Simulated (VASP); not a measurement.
Consider the following.

```
CELL_PARAMETERS angstrom
      0.00000     2.83946     2.83946
      2.83946     0.00000     2.83946
      2.83946     2.83946     0.00000
ATOMIC_POSITIONS crystal
  Na 0.00000 0.00000 0.00000
  Cl 0.50000 0.50000 0.50000
```

The numbers are results of PBE GGA, VASP's PBE PAW potentials (set 64) (plane waves; VASP 6.6.1), not measurements. Settings: 480 eV cut-off, 8×8×8 Γ-centred mesh, Gaussian smearing of 0.050 eV, potentials Na_pv Cl.

Each row applies one change to this cell, which was relaxed at other settings and keeps the small stress of the first row; at a fixed cut-off the stress holds a Pulay part, so it need not integrate to ΔE exactly. Stress is in GPa, positive when the cell is compressed; gaps are those on the k-mesh, and 0.00 means metallic.

| change | ΔE (meV/atom) | σxx | σyy | σzz | largest shear component, with its sign (GPa) | gap (eV) |
|---|---|---|---|---|---|---|
| none | 0.0 | 0.13 | 0.13 | 0.13 | 0.00 | 5.03 |
| biaxial strain of -1.0 % in the xy plane | 1.6 | 0.79 | 0.79 | 0.38 | 0.00 | 5.10 |
| biaxial strain of +3.0 % in the yz plane | 5.0 | -0.55 | -1.37 | -1.37 | 0.00 | 4.81 |
| uniaxial strain of -1.5 % along x | 1.4 | 0.95 | 0.31 | 0.31 | 0.00 | 5.08 |
| shear strain γ_xz = +3.0 % | 0.8 | 0.14 | 0.12 | 0.14 | -0.37 | 4.97 |
| uniaxial strain of +2.0 % along x | 0.6 | -0.74 | -0.10 | -0.10 | 0.00 | 4.95 |

Failed runs are left out, and for metals the shear rows, which the mesh's noise covers.

The compound is NaCl in the rock salt structure.
